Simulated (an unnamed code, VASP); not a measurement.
# WSeS: VASP beside the unnamed code, part 2 of 2

Wanted: the spread between two codes on one cell, functional and k mesh. The cell is taken from a series of runs on this material, whose earlier steps may have relaxed, scaled, displaced or heated it; both programs get it as it stands.

VASP 6.6.1 and the unnamed code, in part a development build.

So far: The structure; VASP: single point, HSE06.

### Step 3. The unnamed code: single point, HSE06

Level of this step: the unnamed code beside VASP: Kohn-Sham DFT, plane waves, HSE06 (unnamed code).

The unnamed code runs on its PAW soft_1 files.

The same cell, functional and mesh now go to the unnamed code, which takes its cutoff from its data sets.

input.yaml reads:

```yaml
crystal:
  lattice:
    - [3.2169024816, 0.0, 0.0]
    - [-1.6084512408, 2.7859192706, 0.0]
    - [0.0, 0.0, 42.2]
  atoms:
    - { symbol: W, position: [0.3333333333, 0.6666666667, 0.4242674736] }
    - { symbol: S, position: [0.6666666667, 0.3333333333, 0.4610968364] }
    - { symbol: S, position: [0.6666666667, 0.3333333333, 0.3874071157] }
    - { symbol: W, position: [0.6666666667, 0.3333333333, 0.5720666591] }
    - { symbol: Se, position: [0.3333333333, 0.6666666667, 0.6125928843] }
    - { symbol: Se, position: [0.3333333333, 0.6666666667, 0.5315640824] }
  periodic: [true, true, false]
kpoints:
  mp_grid: { grid: [6, 6, 1] }
  band_path:
    path: [[0.0, 0.0, 0.0], [0.5, 0.0, 0.0], [0.3333333333, 0.3333333333, 0.0]]
    npoints: 1
hamiltonian:
  xc: hse06
  pseudopotentials: { kind: paw, paw: { folder: soft_1 } }
scf:
  occupations: { method: fixed }
  n_bands: 42
output:
  eigenvalues: true
```

Launch:

```sh
$ dft run input.yaml --threads 4 --pin off --max-ram 17510MiB --backend cpu --events-out ev --progress --plain --runs-dir out
```

Numbers of over 12 decimals in the logs are rounded to 6 here.

Log:

```text
Engine: dft (development build), aarch64-unknown-linux-gnu
Pseudopotentials: kind: paw
Pseudopotential: W, paw, valence charge 14, recommended cutoff 420 eV (normal), soft_1/W.paw
Pseudopotential: S, paw, valence charge 6, recommended cutoff 420 eV (normal), soft_1/S.paw
Pseudopotential: Se, paw, valence charge 16, recommended cutoff 420 eV (normal), soft_1/Se.paw
Functional definition: HSE06
  parameter a = 0.25
  parameter omega = 0.11/bohr
  exchange = pbe_x - a*pbe_x_sr(omega) + a*exact_x_sr(omega)
  correlation = pbe_c
davidson cushion auto → on  (no smearing: the cushion is to keep the highest requested band from converging to the state above it; pin scf.eigensolver.cushion to override)
Crystal: 6 atoms, lattice volume = 378.198 Å³
Basis set: ecut = 420 eV, 7521 PW (Γ)
Bands: 42, of which v1, the nominal top of the filled ones, is band 36 counted from 1 (35 counted from 0)
Symmetry: 6 space group operations
Space group: P3m1 (ITA 156), of the structure as read, at distance tolerance 7.2e-5 Å
k-points: 7 of 36 (time reversal used)
Non-local potential: W, projectors of the file, l = 0: 3, l = 1: 2, l = 2: 2, l = 3: 1
Non-local potential: S, projectors of the file, l = 0: 2, l = 1: 2, l = 2: 1
Non-local potential: Se, projectors of the file, l = 0: 2, l = 1: 2, l = 2: 3, l = 3: 1
PAW form: soft (Blöchl's): semilocal exchange-correlation on the pseudo side does not see the compensation charge
PAW frozen core: W, regenerated for the run's functional, and the local potential with it (the file was generated under x = pbe(κ = 0.804, μ = 0.219515), c = pbe(β = 0.066725))
PAW frozen core: S, regenerated for the run's functional, and the local potential with it (the file was generated under x = pbe(κ = 0.804, μ = 0.219515), c = pbe(β = 0.066725))
PAW frozen core: Se, regenerated for the run's functional, and the local potential with it (the file was generated under x = pbe(κ = 0.804, μ = 0.219515), c = pbe(β = 0.066725))
PAW one-centre angular grid: W, 590 points (default); XC on 64 Gauss nodes
PAW one-centre angular grid: S, 110 points (default); XC on 64 Gauss nodes
PAW one-centre angular grid: Se, 590 points (default); XC on 64 Gauss nodes
Initial wavefunctions: pseudopotential atomic-orbital guess
Functional: x = pbe(κ = 0.804, μ = 0.219515), c = pbe(β = 0.066725), warm-up for x = pbe(κ = 0.804, μ = 0.219515) + 0.25 (exact − pbe) at short range (hse, ω = 0.207870 Å⁻¹), c = pbe(β = 0.066725); HSE06 as pw.x's `hse` composes it (authors' and Libxc's form: `xc: wpbeh`)
iter 1 solved again at ethr=3.56e-3 eV; its pass at ethr=1.00e-1 eV (dr2=2.56e0 eV) is discarded
SCF iter   1: F=—  HF=-33518.911851 eV  |F-HF|=—  |Δ(HF+E_count)|=         —  Δρ=2.33e-2  dr2=2.71e0  ethr=3.56e-3  ⟨swp⟩=5.0  Hψ=1688  notcnv=0
preconditioner: auto → none  [insulator: Δε(μ)=1.207 eV  Ē_g=8.479 eV  n_scr=26 (ndim 8)  ℏωp=11.5 eV  f_vac=0.687]
SCF iter   2: F=—  HF=-33518.590820 eV  |F-HF|=—  |Δ(HF+E_count)|=   3.21e-1  Δρ=1.61e-2  dr2=5.15e0  ethr=3.56e-3  ⟨swp⟩=4.9  Hψ=827  notcnv=0
SCF iter   3: F=—  HF=-33520.945587 eV  |F-HF|=—  |Δ(HF+E_count)|=    2.35e0  Δρ=4.27e-2  dr2=3.07e2  ethr=3.56e-3  ⟨swp⟩=6.7  Hψ=822  notcnv=0  defer=1  retreat(t=0.10)
SCF iter   4: F=—  HF=-33518.379867 eV  |F-HF|=—  |Δ(HF+E_count)|=    2.57e0  Δρ=1.40e-2  dr2=3.20e0  ethr=3.56e-3  ⟨swp⟩=4.1  Hψ=751  notcnv=0
SCF iter   5: F=—  HF=-33518.346762 eV  |F-HF|=—  |Δ(HF+E_count)|=   3.31e-2  Δρ=1.34e-2  dr2=3.00e0  ethr=3.56e-3  ⟨swp⟩=2.0  Hψ=651  notcnv=0
SCF iter   6: F=—  HF=-33518.236679 eV  |F-HF|=—  |Δ(HF+E_count)|=   1.10e-1  Δρ=9.86e-3  dr2=7.67e-1  ethr=3.56e-3  ⟨swp⟩=2.3  Hψ=653  notcnv=0
SCF iter   7: F=—  HF=-33518.157136 eV  |F-HF|=—  |Δ(HF+E_count)|=   7.95e-2  Δρ=4.98e-3  dr2=1.10e-1  ethr=1.07e-3  ⟨swp⟩=3.1  Hψ=695  notcnv=0
SCF iter   8: F=—  HF=-33518.147329 eV  |F-HF|=—  |Δ(HF+E_count)|=   9.81e-3  Δρ=2.65e-3  dr2=1.00e-1  ethr=1.53e-4  ⟨swp⟩=3.6  Hψ=729  notcnv=0
SCF iter   9: F=—  HF=-33518.140557 eV  |F-HF|=—  |Δ(HF+E_count)|=   6.77e-3  Δρ=8.48e-4  dr2=1.79e-2  ethr=1.39e-4  ⟨swp⟩=3.0  Hψ=678  notcnv=0
[...]
Frozen-core exchange: fock
[...]
preconditioner: auto → none  [insulator: Δε(μ)=1.394 eV  Ē_g=9.513 eV  n_scr=26 (ndim 8)  ℏωp=11.5 eV  f_vac=0.692]
[...]
SCF 3 converged in 8 iterations: F = -33524.025014 eV  dr2 = 8.06e-8
hybrid outer 2: dexx = +3.775e-4 eV
Exchange kernel: α = 0.2500, screened, ω = 0.2079 Å⁻¹, Wigner–Seitz truncation, v(0) = 1044.7359 eV·Å³, q-mesh 6×6×1, nearest image of the exchange supercell L = 19.30 Å, pair-density grid 18×18×200, without the augmentation charges, whose exchange is taken in its separable form by FFT convolution over the k-point mesh (sized by the pseudopotential files, none under that of scf.exx.ecutfock_ratio: 2, 20×20×288 at the most), smooth part of the exact exchange by density-matrix convolution
Frozen-core exchange: fock
[...]
preconditioner: auto → none  [insulator: Δε(μ)=1.398 eV  Ē_g=9.509 eV  n_scr=26 (ndim 8)  ℏωp=11.5 eV  f_vac=0.692]
[...]
SCF iter   7: F=-33524.025472 eV  HF=-33524.025472 eV  |F-HF|=1.48e-8  |Δ(HF+E_count)|=   1.48e-8  Δρ=1.60e-6  dr2=1.71e-8  ethr=1.74e-10  ⟨swp⟩=3.0  Hψ=662  notcnv=0
SCF 4 converged in 7 iterations: F = -33524.025472 eV  dr2 = 1.71e-8
hybrid outer 3: dexx = +1.875e-5 eV, Δε = 4.38e-3 eV (about 1.26e-3 eV left of the loop's levels)
Exchange kernel: α = 0.2500, screened, ω = 0.2079 Å⁻¹, Wigner–Seitz truncation, v(0) = 1044.7359 eV·Å³, q-mesh 6×6×1, nearest image of the exchange supercell L = 19.30 Å, pair-density grid 18×18×200, without the augmentation charges, whose exchange is taken in its separable form by FFT convolution over the k-point mesh (sized by the pseudopotential files, none under that of scf.exx.ecutfock_ratio: 2, 20×20×288 at the most), smooth part of the exact exchange by density-matrix convolution
Frozen-core exchange: fock
SCF iter   1: F=—  HF=-33524.025496 eV  |F-HF|=—  |Δ(HF+E_count)|=         —  Δρ=2.04e-5  dr2=2.05e-6  ethr=5.21e-9  ⟨swp⟩=4.1  Hψ=830  notcnv=0
preconditioner: auto → none  [insulator: Δε(μ)=1.397 eV  Ē_g=9.508 eV  n_scr=26 (ndim 8)  ℏωp=11.5 eV  f_vac=0.692]
SCF iter   2: F=—  HF=-33524.025496 eV  |F-HF|=—  |Δ(HF+E_count)|=   2.54e-7  Δρ=1.68e-5  dr2=4.23e-6  ethr=2.85e-9  ⟨swp⟩=3.9  Hψ=808  notcnv=0
iter 3 solved again at ethr=2.35e-10 eV; its pass at ethr=2.85e-9 eV (dr2=1.69e-7 eV) is discarded
SCF iter   3: F=—  HF=-33524.025495 eV  |F-HF|=—  |Δ(HF+E_count)|=   7.09e-7  Δρ=7.34e-6  dr2=1.70e-7  ethr=2.35e-10  ⟨swp⟩=2.9  Hψ=1408  notcnv=0
SCF iter   4: F=—  HF=-33524.025495 eV  |F-HF|=—  |Δ(HF+E_count)|=   1.02e-8  Δρ=3.47e-6  dr2=2.22e-7  ethr=2.35e-10  ⟨swp⟩=3.3  Hψ=746  notcnv=0
SCF iter   5: F=-33524.025495 eV  HF=-33524.025495 eV  |F-HF|=1.91e-8  |Δ(HF+E_count)|=   2.90e-8  Δρ=1.46e-6  dr2=2.09e-8  ethr=2.35e-10  ⟨swp⟩=3.1  Hψ=711  notcnv=0
SCF 5 converged in 5 iterations: F = -33524.025495 eV  dr2 = 2.09e-8
hybrid outer 4: dexx = +1.231e-6 eV, Δε = 1.29e-3 eV (about 6.16e-4 eV left of the loop's levels)
Exchange kernel: α = 0.2500, screened, ω = 0.2079 Å⁻¹, Wigner–Seitz truncation, v(0) = 1044.7359 eV·Å³, q-mesh 6×6×1, nearest image of the exchange supercell L = 19.30 Å, pair-density grid 18×18×200, without the augmentation charges, whose exchange is taken in its separable form by FFT convolution over the k-point mesh (sized by the pseudopotential files, none under that of scf.exx.ecutfock_ratio: 2, 20×20×288 at the most), smooth part of the exact exchange by density-matrix convolution
Frozen-core exchange: fock
SCF iter   1: F=—  HF=-33524.025497 eV  |F-HF|=—  |Δ(HF+E_count)|=         —  Δρ=5.95e-6  dr2=1.66e-7  ethr=1.39e-9  ⟨swp⟩=4.3  Hψ=741  notcnv=0
preconditioner: auto → none  [insulator: Δε(μ)=1.397 eV  Ē_g=9.507 eV  n_scr=26 (ndim 8)  ℏωp=11.5 eV  f_vac=0.692]
SCF iter   2: F=—  HF=-33524.025497 eV  |F-HF|=—  |Δ(HF+E_count)|=   3.65e-8  Δρ=4.86e-6  dr2=4.81e-7  ethr=2.30e-10  ⟨swp⟩=4.0  Hψ=822  notcnv=0  recentre
SCF iter   3: F=-33524.025497 eV  HF=-33524.025497 eV  |F-HF|=5.76e-8  |Δ(HF+E_count)|=   6.46e-8  Δρ=2.50e-6  dr2=6.31e-8  ethr=2.30e-10  ⟨swp⟩=3.9  Hψ=748  notcnv=0
SCF 6 converged in 3 iterations: F = -33524.025497 eV  dr2 = 6.31e-8
hybrid outer 5: dexx = +9.741e-8 eV, Δε = 4.01e-4 eV (about 1.99e-4 eV left of the loop's levels)
NSCF: frozen V_eff on 3 k-points
hybrid SCF converged: 5 outer / 30 inner (+13 warm-up), |dexx| = 9.74e-8 eV, tail = 3.81e-8 eV
Stability not checked: this state was not tested for a lower state beside it, because the functional holds exact exchange (a hybrid, or Hartree-Fock), whose exchange loop this test does not read (fock_operator; see scf.lower_state_search)
Free energy (F): -33524.025497 eV
Frozen-core exchange: fock
Harris-Foulkes:  -33524.025497 eV  (|F-HF|=5.76e-8)
Internal energy: -33524.025497 eV  (E = F + TS)
E sigma→0 (E₀):  -33524.025497 eV
Fermi energy:    -5.411822 eV
--- Per-component energies (eV) ---
  E_band       = -2453.412568
  E_kinetic    = 1273.212503
  E_local      = -361880.837650  (includes V_loc(G=0)·N_el)
  E_nonlocal   = -689.701657
  E_hartree    = 180268.630599
  E_xc         = -707.408297
  E_vxc        = -646.944763  (∫ρ·V_xc dr)
  E_exx        = -240.542487  (= α·E_x^exact, valence–valence)
  E_paw        = -22567.658844  (= ΣΔE_a)
  E_vpaw       = -565.253991  (= ΣTr[D̂ρ^β])
  E_aug_tail   = -0.000428  (compensation charges beyond the density's cutoff)
  E_ewald      = 171028.986952
  E_core_change = -8.706187  (= ΣΔE_core)
  E_smearing   = -0.000000  (= −TS)
  E_closure    = 0.000000  (closes the sum)
  Σ components = -33524.025497   (vs F -33524.025497, Δ=0.00e0)
--- Band table (eV; the first three rows and the last of 7) ---
  k-point 0: bands = [... 32 lower, -6.4990, -6.4990, -6.3102, -5.4960, -2.6298, -2.6298, -2.4720, -2.4720, ... 2 higher]
  k-point 1: bands = [... 32 lower, -7.2257, -6.9372, -6.5092, -6.1478, -3.0731, -2.8337, -2.7407, -2.5065, ... 2 higher]
  k-point 2: bands = [... 32 lower, -7.8715, -7.4475, -6.9496, -6.5497, -3.0239, -2.9964, -2.5631, -2.2959, ... 2 higher]
  k-point 6: bands = [... 32 lower, -8.7460, -8.3172, -6.1710, -5.4118, -4.0146, -2.9029, -2.4439, -1.6679, ... 2 higher]
  the weakly bound empty levels are not read free of the cell's end (exact_exchange)
fft plans: ranked — 6 lengths (probe disabled); 35 noted on the structural route
```

Elapsed: 3.3 min, on 4 threads of Arm Neoverse V1, shared host; peak memory 5.5 GiB.

### Step 4. Side by side

Known differences besides the potentials themselves: exact exchange at q = 0 is treated differently, which shows on coarse meshes; VASP keeps PBE cores, the unnamed code makes them for the functional; fixed occupations in the unnamed code, narrow Gaussian smearing in VASP; the unnamed code cuts the interaction across the vacuum, VASP repeats the sheet with a dipole correction (LDIPOL); the data sets hold 72 valence electrons in the unnamed code (on its PAW soft_1 files) and 36 in VASP; the cutoff is 420 eV in the unnamed code and 400 eV in VASP; VASP takes a coarser grid for exact exchange (PRECFOCK = Fast). Total energies have different zeros and are not compared.

Compared:

```csv
quantity,unnamed code,VASP,difference
gap on the k mesh (eV),1.397,1.421,-0.024
```

A gap on the mesh is an upper bound, since the band edges may lie between its points; neither run holds spin-orbit coupling, which can move the band edges of a compound of W. Where the cell holds vacuum, a pressure given here is an average over it and none of the material.

### Step 5. Summary of results

```
difference in gap on the k mesh (single point, HSE06) : -0.024 eV
```

**Reading.** The difference in gap on the k mesh is -0.024 eV (single point, HSE06), within the 0.08 eV picked in this series as the mark of a large difference. The data sets hold unlike numbers of valence electrons (72 in the unnamed code and 36 in VASP), so part of the differences may come from the potentials. Such differences can come from data sets, numerical settings and the points named under the comparisons, not from the functional's error against experiment.

[Lines on the potential files, build, host, timing and source positions are cut from VASP's logs without a mark.]

[Logs are printed without paths, hosts, clocks, repeated set-up lines and the standing remarks that a program may print on its own settings, such as how far it seeks lower states.]

[Hosts, paths, dates, database ids (printed as entryN), source tags and the programs' standing remarks are cut or masked in the printed files.]

[VASP runs that did not converge can be left out without a line of their own.]
